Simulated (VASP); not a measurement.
Level of theory: PBE GGA, VASP's PBE PAW potentials (set 64) (plane waves; VASP 6.6.1).

VASP input:

INCAR:
```
LREAL  =  .FALSE.   ! projection in real space or not
ENCUT  =  300   ! plane-wave cut-off (eV)
LWAVE  =  .FALSE.
SYSTEM  =  HfSi2
ISMEAR  =  0
ISIF  =  2
EDIFF  =  1E-6   ! SCF stop (eV)
LASPH  =  .TRUE.   ! aspherical one-centre terms
LCHARG  =  .FALSE.
PREC  =  Accurate
NELM  =  100   ! most electronic steps
GGA  =  PE   ! PBE
LMAXMIX  =  6   ! l cut-off of mixed one-centre charges
ALGO  =  Normal   ! blocked Davidson
SIGMA  =  0.05   ! width (eV)
```

### KPOINTS
```
Automatic
0
G
  6 6 6
```

POSCAR:
```
HfSi2
1
    1.8360000000    -7.2850000000     0.0000000000
    1.8360000000     7.2850000000     0.0000000000
    0.0000000000     0.0000000000     3.6410000000
Si Hf
4 2
Direct
  0.5590000000   0.4410000000   0.2500000000
  0.4410000000   0.5590000000   0.7500000000
  0.2500000000   0.7500000000   0.2500000000
  0.7500000000   0.2500000000   0.7500000000
  0.8940000000   0.1060000000   0.2500000000
  0.1060000000   0.8940000000   0.7500000000
```

POTCAR, in this order: Si Hf_pv (PBE.64 set). Program: vasp_std.

Output

### OUTCAR
```
 ion  position               nearest neighbor table
   1  0.559  0.441  0.250-   2 2.50   2 2.50   6 2.67   6 2.67   6 2.67   6 2.67   5 3.02   5 3.02
  LATTYP: Found a base centered orthorhombic cell.
 ALAT       =     3.6720000000
 B/A-ratio  =     3.9678649237
 C/A-ratio  =     0.9915577342
 Subroutine PRICEL returns:
 Original cell was already a primitive cell.
 Subroutine GETGRP returns: Found  8 space group operations
The static configuration has the point symmetry C_2h.
 The point group associated with its full space group is D_2h.
The dynamic configuration has the point symmetry C_2h.
 Subroutine INISYM returns: Found  8 space group operations
 Subroutine IBZKPT returns following result:
 Found     52 irreducible k-points:

 Following reciprocal coordinates:
            Coordinates               Weight
  0.000000  0.000000  0.000000      1.000000
  0.166667  0.000000  0.000000      4.000000
  0.333333 -0.000000  0.000000      4.000000
  0.500000  0.000000  0.000000      2.000000
  0.166667  0.166667  0.000000      2.000000
  0.333333  0.166667  0.000000      4.000000
  0.500000  0.166667  0.000000      4.000000
...
```

**OSZICAR**
```
       N       E                     dE             d eps       ncg     rms          rms(c)
DAV:   1     0.886906082271E+02    0.88691E+02   -0.13316E+04  2328   0.968E+02
DAV:   2    -0.402070582231E+02   -0.12890E+03   -0.12585E+03  2860   0.237E+02
DAV:   3    -0.460491521177E+02   -0.58421E+01   -0.57777E+01  2968   0.389E+01
DAV:   4    -0.461288846741E+02   -0.79733E-01   -0.79306E-01  2778   0.543E+00
DAV:   5    -0.461305449750E+02   -0.16603E-02   -0.16512E-02  2926   0.613E-01    0.661E+01
DAV:   6    -0.449615165780E+02    0.11690E+01   -0.37391E+00  2618   0.857E+00    0.414E+01
DAV:   7    -0.448830629920E+02    0.78454E-01   -0.12177E+00  2768   0.594E+00    0.367E+00
DAV:   8    -0.448366366781E+02    0.46426E-01   -0.29532E-01  2646   0.261E+00    0.111E+00
DAV:   9    -0.448377975485E+02   -0.11609E-02   -0.17730E-02  2858   0.731E-01    0.683E-01
DAV:  10    -0.448372855829E+02    0.51197E-03   -0.35314E-03  2794   0.243E-01    0.418E-01
DAV:  11    -0.448372782247E+02    0.73582E-05   -0.28615E-04  2804   0.842E-02    0.862E-02
DAV:  12    -0.448372749623E+02    0.32624E-05   -0.83887E-06  2836   0.179E-02    0.994E-03
DAV:  13    -0.448372744596E+02    0.50266E-06   -0.23183E-06  2188   0.889E-03
   1 F= -.44837274E+02 E0= -.44836420E+02  d E =-.170847E-02
```

**OUTCAR**
```
------------------------ aborting loop because EDIFF is reached ----------------------------------------
  FORCE on cell =-STRESS in cart. coord.  units (eV):
  Direction    XX          YY          ZZ          XY          YZ          ZX
  --------------------------------------------------------------------------------------
  Total        1.8738779     -0.4867956      0.5120029      0.0000000      0.0000000      0.0000000
  in kB       30.8247070     -8.0076360      8.4222886      0.0000000      0.0000000      0.0000000
  external PRESSURE =      10.4131199 kB  Pullay stress =       0.0000000 kB
  volume of cell :       97.40
      direct lattice vectors                 reciprocal lattice vectors
     1.836000000 -7.285000000  0.000000000     0.272331155 -0.068634180  0.000000000
     1.836000000  7.285000000  0.000000000     0.272331155  0.068634180  0.000000000
     0.000000000  0.000000000  3.641000000     0.000000000  0.000000000  0.274649821
  FREE ENERGIE OF THE ION-ELECTRON SYSTEM (eV)
  ---------------------------------------------------
  free  energy   TOTEN  =       -44.8372744596 eV

  energy  without entropy=      -44.8355659930  energy(sigma->0) =      -44.83642023
```
(Selected blocks of OUTCAR.)

At this cut-off the stress carries a Pulay error, which pulls relaxed volumes low.

The structure comes from a measured HfSi2 entry of the Crystallography Open Database, whose conditions weren't checked. The cell was not relaxed at this level.
